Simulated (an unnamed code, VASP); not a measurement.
# HfTe2: VASP beside the unnamed code, part 2 of 2

One calculation is typed for both programs; each brings its own data sets. How far apart do they land? The cell is taken from a series of runs on this material, whose earlier steps may have relaxed, scaled, displaced or heated it; both programs get it as it stands.

VASP 6.6.1 and the unnamed code.

So far: Starting point; VASP: zone-centre phonons, PBEsol.

## Step 3: unnamed code: zone-centre phonons, PBEsol

Level of this step: the unnamed code beside VASP: Kohn-Sham DFT, plane waves, PBEsol (unnamed code).

The unnamed code runs on its PAW soft_1 files.

The same cell, functional, mesh and smearing now go to the unnamed code, which takes its cutoff from its data sets.

input.yaml

```yaml
crystal:
  lattice:
    - [3.8026786861, 0.0, 0.0]
    - [-1.901339343, 3.3604248414, 0.0]
    - [0.0, 0.0, 30.424]
  atoms:
    - { symbol: Hf, position: [0.0, 0.0, 0.328687878] }
    - { symbol: Te, position: [0.3313464876, 0.6626929752, 0.3877928662] }
    - { symbol: Te, position: [0.6686535124, 0.3373070248, 0.2695828898] }
  periodic: [true, true, false]
kpoints:
  mp_grid: { grid: [12, 12, 1] }
hamiltonian:
  xc: pbesol
  pseudopotentials: { kind: paw, paw: { folder: soft_1 }, xc_functional: pbe }
scf:
  occupations: { method: methfessel_paxton, width: 0.2 }
output:
  eigenvalues: true
phonons:
  method: dfpt
```

Command:

```bash
> dft run input.yaml --threads 4 --pin off --max-ram 16384MiB --backend cpu --events-out ev --progress --plain --runs-dir out
```

Numbers of over 12 decimals in the logs are rounded to 6 here.

The program printed:

```text
Warning: crystal.symmetry: narrowed to the stabiliser of the run's FFT grids — unitary ops 4 → 2. A phonons.method: dfpt run fills in the rows of the dynamical matrix that it does not solve by its symmetry operations, which is exact only for operations that map its FFT grids onto themselves: filled in by any other, the frequencies could depend on the order in which like atoms are typed, or, by more than the grids' own error, on where the crystal sits among the grids' points. Excluded: 2 operations. The run can therefore solve more perturbations, solve them on more k-points, or both, and cost more. [rest of the remark cut]
Engine: dft, aarch64-unknown-linux-gnu
Pseudopotentials: kind: paw
Pseudopotential: Hf, paw, valence charge 26, recommended cutoff 420 eV (normal), soft_1/Hf.paw
Pseudopotential: Te, paw, valence charge 16, recommended cutoff 420 eV (normal), soft_1/Te.paw
Functional definition: PBEsol
  exchange = pbesol_x
  correlation = pbesol_c
Crystal: 3 atoms, lattice volume = 388.777 Å³
Basis set: ecut = 420 eV, 7613 PW (Γ), exchange–correlation on 54×54×432 points (8 copies of the dense FFT grid, shifted against one another)
Bands: 35, of which v1, the nominal top of the filled ones, is band 29 counted from 1 (28 counted from 0)
Symmetry: 4 space group operations
k-points: 43 of 144 (irreducible under 2 space group operations, time reversal used)
Non-local potential: Hf, projectors of the file, l = 0: 3, l = 1: 2, l = 2: 2, l = 3: 3
Non-local potential: Te, projectors of the file, l = 0: 2, l = 1: 2, l = 2: 2, l = 3: 1
PAW form: soft (Blöchl's): semilocal exchange-correlation on the pseudo side does not see the compensation charge
PAW frozen core: Hf, regenerated for the run's functional, and the local potential with it (the file was generated under x = pbe(κ = 0.804, μ = 0.219515), c = pbe(β = 0.066725))
PAW frozen core: Te, regenerated for the run's functional, and the local potential with it (the file was generated under x = pbe(κ = 0.804, μ = 0.219515), c = pbe(β = 0.066725))
PAW one-centre angular grid: Hf, 590 points (default); XC on 64 Gauss nodes
PAW one-centre angular grid: Te, 590 points (default); XC on 64 Gauss nodes
Initial density: superposition of atomic densities (neutral atoms: chi_scale 0, normalization atom)
Initial wavefunctions: pseudopotential atomic-orbital guess
Functional: x = pbesol(κ = 0.804, μ = 0.123457), c = pbesol(β = 0.046)
iter 1 solved again at ethr=1.68e-3 eV; its pass at ethr=3.10e-3 eV (dr2=9.74e-1 eV) is discarded
SCF iter   1: F=—  HF=-29404.586318 eV  |F-HF|=—  |Δ(HF+E_count)|=         —  Δρ=1.30e-2  dr2=9.97e-1  ethr=1.68e-3  ⟨swp⟩=1.3  Hψ=11169  notcnv=0
preconditioner: auto → LDOS  [metal: Δε(μ)=0.054 eV  Ē_g=11.190 eV  σ=0.200 eV  W_gap=0.23  n_scr=52 (ndim 8)  ℏωp=10.3 eV  f_vac=0.748  D(μ)=0.85/eV (n_scr^D=6)  β→1.0]
SCF iter   2: F=—  HF=-29404.579608 eV  |F-HF|=—  |Δ(HF+E_count)|=   6.71e-3  S|Δr|=    0.00e0  Δρ=8.99e-3  dr2=1.07e0  ethr=1.68e-3  ⟨swp⟩=4.5  Hψ=4672  notcnv=0  defer=18
SCF iter   3: F=—  HF=-29404.336824 eV  |F-HF|=—  |Δ(HF+E_count)|=   2.43e-1  S|Δr|=    0.00e0  Δρ=2.95e-3  dr2=1.45e-1  ethr=1.68e-3  ⟨swp⟩=3.7  Hψ=3732  notcnv=0  defer=46
SCF iter   4: F=—  HF=-29404.308667 eV  |F-HF|=—  |Δ(HF+E_count)|=   2.82e-2  S|Δr|=    0.00e0  Δρ=1.06e-3  dr2=5.13e-3  ethr=2.49e-4  ⟨swp⟩=2.7  Hψ=2491  notcnv=0  defer=46
SCF iter   5: F=—  HF=-29404.308179 eV  |F-HF|=—  |Δ(HF+E_count)|=   4.88e-4  S|Δr|=    0.00e0  Δρ=2.91e-4  dr2=2.81e-4  ethr=8.84e-6  ⟨swp⟩=3.0  Hψ=3186  notcnv=0  defer=46
SCF iter   6: F=—  HF=-29404.308183 eV  |F-HF|=—  |Δ(HF+E_count)|=   4.27e-6  S|Δr|=    0.00e0  Δρ=9.20e-5  dr2=3.87e-5  ethr=4.84e-7  ⟨swp⟩=3.0  Hψ=3152  notcnv=0  defer=46
SCF iter   7: F=—  HF=-29404.308176 eV  |F-HF|=—  |Δ(HF+E_count)|=   7.19e-6  S|Δr|=    0.00e0  Δρ=3.41e-5  dr2=1.94e-6  ethr=6.67e-8  ⟨swp⟩=3.0  Hψ=3138  notcnv=0  defer=46
SCF iter   8: F=—  HF=-29404.308264 eV  |F-HF|=—  |Δ(HF+E_count)|=   8.81e-5  S|Δr|=    0.00e0  Δρ=7.12e-6  dr2=1.14e-7  ethr=3.35e-9  ⟨swp⟩=3.5  Hψ=3472  notcnv=0  defer=48
SCF iter   9: F=—  HF=-29404.308265 eV  |F-HF|=—  |Δ(HF+E_count)|=   7.60e-7  S|Δr|=    0.00e0  Δρ=1.06e-6  dr2=4.26e-9  ethr=1.97e-10  ⟨swp⟩=3.4  Hψ=3228  notcnv=0  defer=48
SCF iter  10: F=—  HF=-29404.308265 eV  |F-HF|=—  |Δ(HF+E_count)|=   3.32e-8  S|Δr|=    0.00e0  Δρ=3.06e-7  dr2=3.68e-10  ethr=7.34e-12  ⟨swp⟩=3.2  Hψ=3074  notcnv=0  defer=48
SCF iter  11: F=—  HF=-29404.308265 eV  |F-HF|=—  |Δ(HF+E_count)|=   3.46e-9  S|Δr|=    0.00e0  Δρ=6.88e-8  dr2=1.69e-11  ethr=1.00e-12  ⟨swp⟩=3.0  Hψ=2939  notcnv=0  defer=48
SCF iter  12: F=-29404.308265 eV  HF=-29404.308265 eV  |F-HF|=7.64e-11  |Δ(HF+E_count)|=   1.44e-9  S|Δr|=    0.00e0  Δρ=1.92e-8  dr2=8.61e-13  ethr=1.00e-12  ⟨swp⟩=22.4  Hψ=11867  notcnv=0
SCF 1 converged in 12 iterations: F = -29404.308265 eV  dr2 = 8.61e-13
  greatest PAW one-centre occupation: 0.998 electrons in one spin orbital (limit 2), on the Hf atom at site 0 (counted from 0), in its partial waves of l = 3
DFPT response loops at Γ: preconditioner auto → none (partly filled bands, converged f_vac=0.755); β = 0.50; Broyden in place of MSR1
SCF converged after 12 iterations
Stability not checked: this state was not tested for a lower state beside it, because cold or Methfessel-Paxton smearing, or corrected tetrahedra, fill the levels in a way that the test cannot read (fill_not_monotonic; see scf.lower_state_search)
Free energy (F): -29404.308265 eV
Harris-Foulkes:  -29404.308265 eV  (|F-HF|=7.64e-11)
Internal energy: -29404.309113 eV  (E = F + TS)
E sigma→0 (E₀):  -29404.308477 eV
Entropy (-TS):   0.000848 eV (0.283 meV/atom)
Fermi energy:    -4.760589 eV
--- Per-component energies (eV) ---
  E_band       = -1564.667661
  E_kinetic    = 752.902445
  E_local      = -152563.358084  (includes V_loc(G=0)·N_el)
  E_nonlocal   = 204.784202
  E_hartree    = 75678.141873
  E_xc         = -506.692871
  E_vxc        = -457.271942  (∫ρ·V_xc dr)
  E_paw        = -16765.714792  (= ΣΔE_a)
  E_vpaw       = -858.008331  (= ΣTr[D̂ρ^β])
  E_aug_tail   = 0.000275  (compensation charges beyond the density's cutoff)
  E_ewald      = 63793.627161
  E_core_change = 2.000679  (= ΣΔE_core)
  E_smearing   = 0.000848  (= −TS)
  E_closure    = 0.000000  (closes the sum)
  Σ components = -29404.308265   (vs F -29404.308265, Δ=0.00e0)
--- Band table (eV; the first three rows and the last of 43) ---
  k-point 0: bands = [... 25 lower, -6.4980, -6.3501, -4.1400, -3.9820, -3.8443, -3.7523, -3.5964, -0.7553 (-0.7563°), ... 2 higher]
  k-point 1: bands = [... 25 lower, -6.4738, -6.0483, -5.0586, -4.4352, -3.8825, -3.2789, -3.1480, -0.9241 (-0.9242°), ... 2 higher]
  k-point 2: bands = [... 25 lower, -6.4295, -6.3458, -5.8405, -4.9427, -4.0910, -2.9236, -2.6708, -1.3842 (-1.3842°), ... 2 higher]
  k-point 42: bands = [... 25 lower, -7.5842, -7.3115, -7.2536, -6.5787, -3.2185, -3.0729, -1.7409, -1.4799, ... 2 higher]
  ° read free of the cell's end (the report's vacuum.weakly_bound_levels)
--- Phonons (Γ-DFPT): 9 representative perturbations + reference, on 43 of 144 k-points (Σ response iterations 40) ---
  ASR residual: 1.989e-4 → 0.000e0 eV/Å²; symmetrization residual: 3.437e-5 eV/Å²
  The last average, over the group as it would stand without the narrowing to the FFT grids, took up to 1.099e-4 eV/Å² of the zone centre's force constants
  ASR residual per site (eV/Å²): 1.99e-4 1.19e-4 9.56e-5
  Γ frequencies (cm⁻¹): 0.00 0.00 0.00 100.52 100.54 100.67 102.86 145.20 185.28
  non-analytic LO–TO correction: not included (Born effective charges unavailable; polar crystals: no LO–TO splitting at Γ)
```

Run time: 3.1 min. Hardware: 4 threads of Arm Neoverse V1, shared host; peak memory 2.1 GiB.

## Step 4: Comparison

Known differences besides the potentials themselves: the unnamed code cuts the interaction across the vacuum, VASP repeats the sheet without a dipole correction; the data sets hold 58 valence electrons in the unnamed code (on its PAW soft_1 files) and 22 in VASP; the cutoff is 420 eV in the unnamed code and 500 eV in VASP; the unnamed code makes its cores anew for this functional, VASP keeps those of its PBE data sets. Total energies have different zeros and are not compared.

The two programs side by side:

```csv
quantity,unnamed code,VASP,difference
optical mode 1 (cm⁻¹),100.5,100.0,+0.49 %
optical mode 2 to 3 (cm⁻¹),100.5,100.6,-0.02 %
optical mode 4 (cm⁻¹),102.9,102.5,+0.33 %
optical mode 5 (cm⁻¹),145.2,145.5,-0.21 %
optical mode 6 (cm⁻¹),185.3,185.0,+0.14 %
```

Modes are paired by rising frequency, not by their patterns, so a pair may set unlike modes beside each other; they are those without the splitting of longitudinal modes. Where the cell holds vacuum, a pressure given here is an average over it and none of the material.

## Step 5: What came out

```
r.m.s. difference of the optical zone-centre modes, each program's sorted by frequency (zone-centre phonons, PBEsol) : 0.29 cm⁻¹
```

In words: The r.m.s. difference of the optical zone-centre modes, each program's sorted by frequency is 0.29 cm⁻¹ (zone-centre phonons, PBEsol). The data sets hold unlike numbers of valence electrons (58 in the unnamed code and 22 in VASP), so part of the differences may come from the potentials. How closely two codes agree says nothing of how well the functional describes the real material.

[Lines on the potential files, build, host, timing and source positions are cut from VASP's logs without a mark.]

[Logs are printed without paths, hosts, clocks, repeated set-up lines and the standing remarks that a program may print on its own settings, such as how far it seeks lower states.]

[Hosts, paths, dates, database ids (printed as entryN), source tags and the programs' standing remarks are cut or masked in the printed files.]

[VASP runs that did not converge can be left out without a line of their own.]
